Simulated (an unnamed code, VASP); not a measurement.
# WSeS (2H-WSSe, 1 layer): VASP beside the unnamed code, part 2 of 2

Wanted: the spread between two codes on one cell, functional and k mesh. Of the first pair: The structure shown is the start of the unnamed-code relaxation below; VASP solves that cell, so the two are compared at the walk's first step.

VASP 6.6.1 and the unnamed code.

So far: Set-up; the unnamed code: relaxation, PBE; VASP: single point, PBE, start cell, pair 1.

### Step 3. VASP: single point, PBE, start cell, pair 1 (continued)

Level of this step: PBE, no spin polarisation; plane waves and PAW (Se, W, S) (VASP).

Numbers of over 12 decimals in the logs are rounded to 6 here.

From OUTCAR (step 3):

```text
ion  position               nearest neighbor table
   1  0.333  0.667  0.403-   2 2.68   2 2.68   2 2.68
   2  0.000  0.000  0.506-   3 2.53   3 2.53   3 2.53   1 2.68   1 2.68   1 2.68
   3  0.333  0.667  0.597-   2 2.53   2 2.53   2 2.53

  LATTYP: Found a hexagonal cell.
 ALAT       =     3.2500000000
 C/A-ratio  =     5.7245578462

 Subroutine GETGRP returns: Found  6 space group operations
 (whereof  6 operations were pure point group operations)

The static configuration has the point symmetry C_3v.

 Found     19 irreducible k-points:

   k-points           NKPTS =     19   k-points in BZ     NKDIM =     19   number of bands    NBANDS=     15

   dimension x,y,z NGX =    24 NGY =   24 NGZ =  140
   dimension x,y,z NGXF=    48 NGYF=   48 NGZF=  280

   ENCUT  =  520.0 eV  38.22 Ry    6.18 a.u.   6.04  6.04 34.59*2*pi/ulx,y,z

   NELECT =      18.0000    total number of electrons

 k-points in reciprocal lattice and weights: Automatic mesh
   0.00000000  0.00000000  0.00000000       0.007
   0.08333333  0.00000000  0.00000000       0.042
   0.16666667  0.00000000  0.00000000       0.042
   0.25000000  0.00000000  0.00000000       0.042
   0.33333333 -0.00000000  0.00000000       0.042
   0.41666667  0.00000000  0.00000000       0.042
   0.50000000  0.00000000  0.00000000       0.021
   0.08333333  0.08333333  0.00000000       0.042
   0.16666667  0.08333333  0.00000000       0.083
[...]
0.33333333  0.25000000  0.00000000       0.083
   0.33333333  0.33333333  0.00000000       0.014

 dipolmoment           0.000000      0.000000      0.038200 electrons x Angstroem

 average (electrostatic) potential at core
       1 -59.9369       2 -47.7503       3 -93.1399

 E-fermi :  -1.1101

 k-point     1 :       0.0000    0.0000    0.0000
  band No.  band energies     occupation
    ...
      5      -3.5937      2.00000
      6      -3.5937      2.00000
      7      -2.3217      2.00000
      8      -2.3094      2.00000
      9      -2.3094      2.00000
     10       0.8881      0.00000
     11       0.8881      0.00000
     12       1.1243      0.00000
     13       1.1243      0.00000
     14       2.3905      0.00000
    ...

 k-point     2 :       0.0833    0.0000    0.0000
  band No.  band energies     occupation
    ...
      5      -3.8266      2.00000
      6      -3.5298      2.00000
      7      -2.5431      2.00000
      8      -2.4419      2.00000
      9      -2.2757      2.00000
     10       0.5292      0.00000
     11       0.8198      0.00000
     12       0.8794      0.00000
     13       1.2300      0.00000
     14       2.6606      0.00000
    ...

 k-point     3 :       0.1667    0.0000    0.0000
  band No.  band energies     occupation
    ...
      5      -4.3513      2.00000
      6      -3.4523      2.00000
      7      -3.0601      2.00000
      8      -2.6436      2.00000
      9      -2.3765      2.00000
     10      -0.0874      0.00000
     11       0.6185      0.00000
     12       0.7721      0.00000
     13       1.5104      0.00000
     14       3.1184      0.00000
    ...

  Total       -3.0338153     -3.0338162     -9.3258632      0.0000000     -0.0000000      0.0000000
  in kB      -28.5612353    -28.5612442    -87.7964372      0.0000000     -0.0000000      0.0000000
  external PRESSURE =     -48.3063056 kB  Pullay stress =       0.0000000 kB

  energy-cutoff  :      520.00
  volume of cell :      170.19
      direct lattice vectors                 reciprocal lattice vectors
     3.250000000  0.000000000  0.000000000     0.307692308  0.177646209  0.000000000
    -1.625000000  2.814583000  0.000000000     0.000000000  0.355292418  0.000000000
     0.000000000  0.000000000 18.604813000     0.000000000  0.000000000  0.053749532

 POSITION                                       TOTAL-FORCE (eV/Angst)
 -----------------------------------------------------------------------------------
      0.00000      1.87639      7.50000        -0.000000     -0.000000      2.651249
      0.00000      0.00000      9.41072         0.000000     -0.000000     -0.146330
      0.00000      1.87639     11.10481         0.000000      0.000000     -2.504919
 -----------------------------------------------------------------------------------
    total drift:                                0.000000      0.000602      0.000074

  FREE ENERGIE OF THE ION-ELECTRON SYSTEM (eV)
  ---------------------------------------------------
  free  energy   TOTEN  =       -22.1623794601 eV

  energy  without entropy=      -22.1623790755  energy(sigma->0) =      -22.16237927

 vacuum level on the upper side and lower side of the slab         3.939         3.184

 total charge
# of ion       s       p       d       tot
------------------------------------------
    1        1.481   2.263   0.049   3.794
    2        0.493   0.542   3.943   4.978
    3        1.362   2.282   0.000   3.645
--------------------------------------------------
tot          3.337   5.087   3.992  12.416

[... 3 further parts left out ...]
```

### Step 4. Comparison

Known differences besides the potentials themselves: the data sets hold 36 valence electrons in the unnamed code (on its default PAW (the set named soft_2) files) and 18 in VASP; the cutoff is 420 eV in the unnamed code and 520 eV in VASP. Total energies have different zeros and are not compared.

Forces (eV/Å; atoms numbered as in POSCAR):

```tsv
atom	unnamed code x, y, z	VASP x, y, z
Se1	0.000, 0.000, 2.589	0.000, 0.000, 2.651
W2	0.000, 0.000, -0.176	0.000, 0.000, -0.146
S3	0.000, 0.000, -2.412	0.000, 0.000, -2.505
```

The forces differ by 39 meV/Å r.m.s., which is 3.2 % of the r.m.s. force of 1.217 eV/Å (both taken over all components). Where the cell holds vacuum, a pressure given here is an average over it and none of the material.

### Step 5. The unnamed code: relaxation, PBE

This run makes the geometry at which the two programs are then compared.

The structure compared here is the end of the unnamed-code relaxation.

This is the run of step 2 again, met here at its other cell.

### Step 6. VASP: single point, PBE, cell relaxed in part, pair 2

The same cell, functional, mesh and smearing now go to VASP, with its own data sets.

Contents of INCAR:

```
SYSTEM = WSeS
PREC = Accurate
ENCUT = 600
EDIFF = 1E-06
NELM = 120
ISMEAR = -1
SIGMA = 0.05
LREAL = .FALSE.
ALGO = Normal
GGA = PE
NBANDS = 15
LASPH = .TRUE.
LORBIT = 11
LWAVE = .FALSE.
LCHARG = .FALSE.
ISIF = 2
LDIPOL = .TRUE.
IDIPOL = 3
DIPOL = 0.5 0.5 0.502
LVHAR = .TRUE.
GGA_COMPAT = .FALSE.
EFERMI = MIDGAP
NELMDL = -8
```

Contents of POSCAR:

```
WSeS
1.0
    3.2524636237      0.0000000000      0.0000000000
   -1.6262318118      2.8167161230      0.0000000000
    0.0000000000      0.0000000000     18.6048128084
Se W S
1 1 1
Direct
    0.3333333333      0.6666666667      0.4130239984
    0.0000000000      0.0000000000      0.5050934037
    0.3333333333      0.6666666667      0.5877043996
```

Contents of KPOINTS:

```
Automatic mesh
0
Gamma
12 12 1
0 0 0
```

PAW data sets: Se, W and S (PBE family, release 64).

On the command line:

```bash
$ mpirun -np 1 vasp_std
```

Log:

```text
[... set-up lines as in an earlier step ...]
 entering main loop
       N       E                     dE             d eps       ncg     rms          rms(c)
DAV:   1     0.126595243648E+03    0.12660E+03   -0.68299E+03   570   0.101E+03
DAV:   2    -0.104140755182E+02   -0.13701E+03   -0.12720E+03   932   0.184E+02
DAV:   3    -0.237009166780E+02   -0.13287E+02   -0.13156E+02   787   0.662E+01
DAV:   4    -0.239612939867E+02   -0.26038E+00   -0.25956E+00   747   0.110E+01
[...]
DAV:  24    -0.226704778752E+02   -0.85898E-05   -0.49131E-07   583   0.217E-03    0.481E-04
DAV:  25    -0.226704808425E+02   -0.29672E-05   -0.16405E-07   558   0.108E-03    0.292E-04
DAV:  26    -0.226704814950E+02   -0.65253E-06   -0.27661E-08   614   0.549E-04
   1 F= -.22670481E+02 E0= -.22670481E+02  d E =-.348237E-08
```

Parts of OUTCAR (step 6):

```text
  Total       -0.2015464     -0.2015464     -0.1950797     -0.0000000      0.0000000      0.0000000
  in kB       -1.8945448     -1.8945448     -1.8337571     -0.0000000      0.0000000      0.0000000
  external PRESSURE =      -1.8742822 kB  Pullay stress =       0.0000000 kB

 POSITION                                       TOTAL-FORCE (eV/Angst)
 -----------------------------------------------------------------------------------
     -0.00000      1.87781      7.68423        -0.000000     -0.000000      0.048962
      0.00000      0.00000      9.39717        -0.000000     -0.000000      0.019626
     -0.00000      1.87781     10.93413         0.000000      0.000000     -0.068587
 -----------------------------------------------------------------------------------
    total drift:                                0.000000     -0.000000      0.000010

  FREE ENERGIE OF THE ION-ELECTRON SYSTEM (eV)
  ---------------------------------------------------
  free  energy   TOTEN  =       -22.6704814950 eV

  energy  without entropy=      -22.6704814915  energy(sigma->0) =      -22.67048149

[... 1 part as in an earlier step ...]

[... 2 further parts left out ...]
[key lines of the parts left out:]
E-fermi :  -0.9780
```

### Step 7. Differences

What differs besides the data sets and the points named for the pairs above, as far as they apply: the data sets hold 36 valence electrons in the unnamed code (on its default PAW (the set named soft_2) files) and 18 in VASP; the cutoff is 420 eV in the unnamed code and 600 eV in VASP; the unnamed code's pressure holds a Pulay correction, VASP's none. Total energies have different zeros and are not compared.

Compared:

```tsv
quantity	unnamed code	VASP	difference
pressure (GPa)	0.00	-0.19	+0.19
gap on the k mesh (eV)	1.697	1.686	+0.011
```

Forces (eV/Å; atoms numbered as in POSCAR):

```tsv
atom	unnamed code x, y, z	VASP x, y, z
Se1	0.000, 0.000, 0.002	0.000, 0.000, 0.049
W2	0.000, 0.000, 0.000	0.000, 0.000, 0.020
S3	0.000, 0.000, -0.002	0.000, 0.000, -0.069
```

The forces differ by 28 meV/Å r.m.s., where the r.m.s. force is 0.001 eV/Å in the unnamed code and 0.029 eV/Å in VASP: the atoms lie near their places of rest in the unnamed code, so a percentage would say little (all taken over all components). A gap on the mesh is an upper bound, since the band edges may lie between its points; neither run holds spin-orbit coupling, which can move the band edges of a compound of W. Where the cell holds vacuum, a pressure given here is an average over it and none of the material.

### Step 8. Outcome

```yaml
r_m_s_force_difference_single_point_pbe_start_cell_pair_1: 3.2 % of the r.m.s. force
r_m_s_force_difference_single_point_pbe_cell_relaxed_in_part_pair_2: 28 meV/Å
```

In words: The r.m.s. force difference is 28 meV/Å (single point, PBE, cell relaxed in part, pair 2), beyond the 12 meV/Å picked in this series as the mark of a large difference. The data sets hold unlike numbers of valence electrons (36 in the unnamed code and 18 in VASP), so part of the differences may come from the potentials. What causes the difference of the single point, PBE, start cell, pair 1 pair stays open here. What causes the difference of the single point, PBE, cell relaxed in part, pair 2 pair stays open here. How closely two codes agree says nothing of how well the functional describes the real material.

[Lines on the potential files, build, host, timing and source positions are cut from VASP's logs without a mark.]

[Logs are printed without paths, hosts, clocks, repeated set-up lines and the standing remarks that a program may print on its own settings, such as how far it seeks lower states.]

[Hosts, paths, dates, database ids (printed as entryN), source tags and the programs' standing remarks are cut or masked in the printed files.]

[VASP runs that did not converge can be left out without a line of their own.]
